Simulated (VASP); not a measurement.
Input:

```
AlMg31O32
1.0
    8.48696     0.00000     0.00000
    0.00000     8.48696     0.00000
    0.00000     0.00000     8.48696
Mg O Al
31 32 1
Direct
  0.50000   0.00000   0.00000
  0.75000   0.25000   0.00000
  0.75000   0.00000   0.25000
  0.00000   0.00000   0.00000
  0.25000   0.25000   0.00000
  0.50000   0.50000   0.00000
  0.75000   0.75000   0.00000
  0.25000   0.00000   0.25000
  0.49711   0.24489   0.25507
  0.74871   0.49856   0.25180
  0.50000   0.00000   0.50000
  0.75320   0.24777   0.50568
  0.75000   0.00000   0.75000
  0.00000   0.50000   0.00000
  0.25000   0.75000   0.00000
  0.00000   0.25000   0.25000
  0.24631   0.50266   0.25139
  0.50100   0.75124   0.24771
  0.00000   0.00000   0.50000
  0.25472   0.24905   0.50062
  0.74457   0.74800   0.49922
  0.25000   0.00000   0.75000
  0.50219   0.24502   0.75007
  0.74633   0.50428   0.74944
  0.00000   0.75000   0.25000
  0.00000   0.50000   0.50000
  0.25219   0.75472   0.49795
  0.00000   0.25000   0.75000
  0.25534   0.49629   0.75542
  0.50423   0.74885   0.75515
  0.00000   0.75000   0.75000
  0.75000   0.25000   0.25000
  0.00000   0.50000   0.25000
  0.00000   0.25000   0.50000
  0.25000   0.25000   0.25000
  0.49867   0.49805   0.25016
  0.75000   0.75000   0.25000
  0.00000   0.00000   0.25000
  0.49496   0.24444   0.49587
  0.75055   0.50555   0.50472
  0.00000   0.75000   0.50000
  0.75000   0.25000   0.75000
  0.00000   0.50000   0.75000
  0.00000   0.25000   0.00000
  0.25000   0.75000   0.25000
  0.50000   0.00000   0.25000
  0.25140   0.49721   0.50208
  0.50126   0.75227   0.50048
  0.75000   0.00000   0.50000
  0.25000   0.25000   0.75000
  0.50144   0.50556   0.75197
  0.75000   0.75000   0.75000
  0.00000   0.00000   0.75000
  0.50000   0.25000   0.00000
  0.75000   0.50000   0.00000
  0.00000   0.75000   0.00000
  0.25000   0.00000   0.50000
  0.25000   0.75000   0.75000
  0.50000   0.00000   0.75000
  0.25000   0.50000   0.00000
  0.50000   0.75000   0.00000
  0.75000   0.00000   0.00000
  0.25000   0.00000   0.00000
  0.49937   0.49673   0.50458
```
Cell charge +2.

Computed with PBE GGA, VASP's PBE PAW potentials (set 64) (plane waves; VASP 6.6.1). Numerical set-up: PREC = Normal, LREAL = Auto, ISYM = 0, NELECT = 255.0, EDIFF = 1E-5, 400 eV cut-off, 1×1×1 Γ-centred mesh, Gaussian smearing of 0.050 eV, potentials Mg O Al. Starting moments (MAGMOM): 64*0.0156. The cell's moment is fixed (NUPDOWN = 1).

The cell is charged, with a uniform compensating background. The supercell is sampled at Γ alone, which is coarse: total energies, pressure and levels can be off, energies of defects by several tenths of an eV.

Q: The ions are relaxed. Give the cell that the relaxation ends in.

A: 
```
AlMg31O32
1.0
    8.48696     0.00000     0.00000
    0.00000     8.48696     0.00000
    0.00000     0.00000     8.48696
Mg O Al
31 32 1
Direct
  0.50008   0.99985   0.00039
  0.75035   0.24966   0.00049
  0.75029   0.99998   0.24999
  0.00003   0.00000   0.00019
  0.24974   0.24957   0.00048
  0.50004   0.49969   0.00093
  0.75036   0.75016   0.00048
  0.24952   0.99980   0.24992
  0.49985   0.24893   0.25008
  0.75059   0.49975   0.25013
  0.50009   0.99957   0.50032
  0.75070   0.24920   0.50064
  0.75058   0.99986   0.75060
  0.99999   0.50000   0.00043
  0.24968   0.75012   0.00036
  0.99993   0.24972   0.25018
  0.24918   0.49979   0.24994
  0.49992   0.75051   0.24968
  0.00006   0.99992   0.50015
  0.24954   0.24903   0.50052
  0.75070   0.75053   0.50036
  0.24986   0.99989   0.75064
  0.50025   0.24903   0.75122
  0.75062   0.50004   0.75121
  0.99988   0.75012   0.25005
  0.00037   0.49997   0.50064
  0.24945   0.75062   0.50036
  0.00020   0.24978   0.75067
  0.24969   0.49984   0.75135
  0.50021   0.75043   0.75126
  0.00026   0.75023   0.75055
  0.74960   0.25029   0.25095
  0.99993   0.49993   0.25331
  0.00005   0.25274   0.50051
  0.25031   0.25021   0.25089
  0.49983   0.49970   0.26596
  0.74952   0.74946   0.25080
  0.99990   0.99991   0.25097
  0.49993   0.26476   0.50057
  0.73438   0.49999   0.50064
  0.00013   0.74716   0.50029
  0.74984   0.25024   0.75008
  0.00020   0.50001   0.74775
  0.00001   0.25087   0.00041
  0.25028   0.74941   0.25069
  0.49993   0.99979   0.25298
  0.26549   0.49983   0.50059
  0.50006   0.73481   0.50044
  0.74749   0.99989   0.50029
  0.25058   0.25021   0.75015
  0.50011   0.49989   0.73536
  0.74978   0.74946   0.74999
  0.00023   0.99996   0.74941
  0.50009   0.25246   0.00060
  0.74731   0.49986   0.00067
  0.00004   0.74912   0.00032
  0.25272   0.99978   0.50025
  0.25057   0.74955   0.75002
  0.50024   0.99981   0.74777
  0.25275   0.49985   0.00060
  0.50005   0.74706   0.00052
  0.74938   0.99995   0.00038
  0.25073   0.99983   0.00032
  0.50008   0.49976   0.50069
```
Cell charge +2. The cell ends with 1.00 μB, on the first 30 sites 0.00 0.00 0.00 0.00 0.00 0.00 0.00 0.00 0.00 0.00 0.00 0.00 0.00 0.00 0.00 0.00 0.00 0.00 0.00 0.00 0.00 0.00 0.00 0.00 0.00 0.00 0.00 0.00 0.00 0.00 μB.

Q: How much energy does the relaxation gain?

A: The energy (σ→0) changes by -19.0 meV/atom, in 9 ionic steps.

The cell is a supercell with a defect, built from MgO (rock salt): Al_Mg, charge +2.
